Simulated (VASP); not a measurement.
Calculation: PW91 GGA, VASP's PBE PAW potentials (set 64) (plane waves; VASP).

VASP input:

POSCAR:
```
Sb
1
    4.0254706064    -2.1952604873    -0.0019222339
    4.0254706064     2.1952604873    -0.0019222339
    2.8300244319    -0.0000000000     3.6075678617
Sb
2
Direct
  0.2329279825   0.2329279825   0.2329279825
  0.7670720175   0.7670720175   0.7670720175
```

INCAR:
```
# general
SYSTEM   =  Sb
PREC     =  Accurate
ENCUT    =  520
LREAL    =  .False.
LASPH    =  .True.
ICHARG   =  11

# electronic loop
EDIFF    =  1E-7
NELM     =  100
ALGO     =  Normal
LMAXMIX  =  4

# smearing
ISMEAR   =  0
SIGMA    =  0.05

# functional
GGA      =  91

# output
LWAVE    =  .False.
LCHARG   =  .False.
LORBIT   =  11
```

### KPOINTS
```
k-points along high-symmetry lines
12
Line-mode
Reciprocal
  0.000000   0.000000   0.000000 ! GAMMA
 -0.500000  -0.500000  -0.500000 ! T

 -0.500000  -0.500000  -0.500000 ! T
 -0.239794  -0.760206  -0.500000 ! H_2

  0.239793  -0.500000  -0.239793 ! H_0
 -0.000000  -0.500000  -0.000000 ! L

 -0.000000  -0.500000  -0.000000 ! L
  0.000000   0.000000   0.000000 ! GAMMA

  0.000000   0.000000   0.000000 ! GAMMA
  0.369897  -0.369897   0.000000 ! S_0

 -0.000000  -0.630103  -0.369897 ! S_2
  0.000000  -0.500000  -0.500000 ! F

  0.000000  -0.500000  -0.500000 ! F
  0.000000   0.000000   0.000000 ! GAMMA
```

POTCAR, in this order: Sb (PBE.64 set). Program: vasp_std. Read from the step before: CHGCAR.

Output of the run:

### OSZICAR
```
       N       E                     dE             d eps       ncg     rms          rms(c)
DAV:   1     0.413753418654E+02    0.41375E+02   -0.37003E+03  1512   0.861E+02
DAV:   2    -0.475187559140E+01   -0.46127E+02   -0.45130E+02  2248   0.122E+02
DAV:   3    -0.641788668586E+01   -0.16660E+01   -0.16282E+01  1825   0.285E+01
DAV:   4    -0.643313290806E+01   -0.15246E-01   -0.15240E-01  1918   0.305E+00
DAV:   5    -0.643325039615E+01   -0.11749E-03   -0.11748E-03  1809   0.268E-01
DAV:   6    -0.643325219521E+01   -0.17991E-05   -0.17999E-05  1829   0.293E-02
DAV:   7    -0.643325224262E+01   -0.47411E-07   -0.46612E-07  1879   0.388E-03
   1 F= -.64332522E+01 E0= -.64327148E+01  d E =-.107489E-02
```

OUTCAR:
```
 val. band max:        6.3576951070   @ k =   0.0000  -0.5000   0.0000

 cond. band min:       6.4256079291   @ k =  -0.4527  -0.5473  -0.5000



 k-point     1 :       0.0000    0.0000    0.0000
  band No.  band energies     occupation
      1      -5.7298      2.00000
      2       1.5306      2.00000
      3       4.6824      2.00000
      4       4.8564      2.00000
      5       4.8564      2.00000
      6       8.5654      0.00000
      7       9.1672      0.00000
      8       9.1672      0.00000
      9      11.7349      0.00000

 k-point     2 :      -0.0455   -0.0455   -0.0455
  band No.  band energies     occupation
      1      -5.7122      2.00000
      2       1.4306      2.00000
      3       4.7503      2.00000
      4       4.8607      2.00000
      5       4.8607      2.00000
      6       8.5503      0.00000
      7       9.1012      0.00000
      8       9.1012      0.00000
      9      11.7605      0.00000

 k-point     3 :      -0.0909   -0.0909   -0.0909
  band No.  band energies     occupation
      1      -5.6597      2.00000
      2       1.1602      2.00000
      3       4.8736      2.00000
      4       4.8736      2.00000
      5       4.9242      2.00000
      6       8.5063      0.00000
      7       8.9186      0.00000
      8       8.9186      0.00000
      9      11.6479      0.00000

 k-point     4 :      -0.1364   -0.1364   -0.1364
  band No.  band energies     occupation
      1      -5.5731      2.00000
      2       0.7783      2.00000
      3       4.8961      2.00000
      4       4.8961      2.00000
      5       5.1444      2.00000
      6       8.4358      0.00000
      7       8.6550      0.00000
      8       8.6550      0.00000
      9      11.5098      0.00000

 k-point     5 :      -0.1818   -0.1818   -0.1818
  band No.  band energies     occupation
      1      -5.4536      2.00000
      2       0.3365      2.00000
      3       4.9291      2.00000
      4       4.9291      2.00000
...
```

The density is held fixed in this step, so its total energy and stress have no physical meaning. Unless said otherwise, spin-orbit coupling is left out, though it shifts the bands of the heavy elements here.

The compound is Sb in the a7 structure. It was relaxed first, which changed the volume by +6 %. It is a semimetal in this run, with no gap: the lines "val. band max" and "cond. band min" only give the levels next to the Fermi level on this path, and their difference is not a band gap.
